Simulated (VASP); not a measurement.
Input of a VASP 6.6.1 run:

File INCAR:

```
  PREC = Accurate
  ENCUT = 520
  EDIFF = 1E-6
  ISMEAR = 0
  SIGMA = 0.03
  LREAL = False
  LASPH = True
  NELM = 60
  ALGO = Fast
  ISIF = 2
  LWAVE = False
  LCHARG = True
  LDIPOL = True
  IDIPOL = 3
  DIPOL = 0.5 0.5 0.500
  GGA = PE
  LVHAR = True
  LVACPOTAV = True
  KPAR = 4
```

Contents of KPOINTS:

```
Automatic mesh
0
Gamma
  8 8 1
```

Contents of POSCAR:

```
Si4Br                                   
1.0
    3.8668983000      0.0000000000      0.0000000000
   -1.9334491000      3.3488322000      0.0000000000
    0.0000000000      0.0000000000     19.7612019600
  Si              Br            
     8     2
Direct
     0.0000000000000000    1.0000000000000000    0.2407046313345734
     0.6666669999999968    0.3333330000000032    0.2797635478908791
     0.6666669999999968    0.3333330000000032    0.3998641968025360
     0.3333330000000032    0.6666669999999968    0.4400041767028645
     0.3333330000000032    0.6666669999999968    0.5600009132971304
     0.0000000000000000    1.0000000000000000    0.6001408931974661
     0.0000000000000000    1.0000000000000000    0.7202364521091209
     0.6666669999999968    0.3333330000000032    0.7592953686654265
     0.6666669999999968    0.3333330000000032    0.8728239080288023
     0.0000000000000000    1.0000000000000000    0.1271760919711978
```

Potentials or basis: VASP PAW PBE potentials, release 64 (Si, Br).

The run is started by

```sh
$ cat potpaw_PBE.64/Si/POTCAR potpaw_PBE.64/Br/POTCAR > POTCAR
$ mpirun -np 4 vasp_std > vasp.out
```

Problem. Predict the band gap on the k mesh.

Solution. 0.85 eV, indirect (least direct gap 1.49 eV).

Problem. Predict the largest force.

Solution. 0.009 eV/Å.

Forces on the atoms (eV/Å):
```
Si   0.000  0.000  0.009
Si   0.000  0.000  0.008
Si   0.000  0.000  0.007
Si   0.000  0.000  0.009
Si   0.000  0.000 -0.009
Si   0.000  0.000 -0.007
Si   0.000  0.000 -0.008
Si   0.000  0.000 -0.009
Br   0.000  0.000 -0.009
Br   0.000  0.000  0.009
```

Run time: the VASP run behind this took 47 s on 4 MPI ranks of Intel Xeon Platinum 8375C (Ice Lake). The host was shared, so the time is rough.
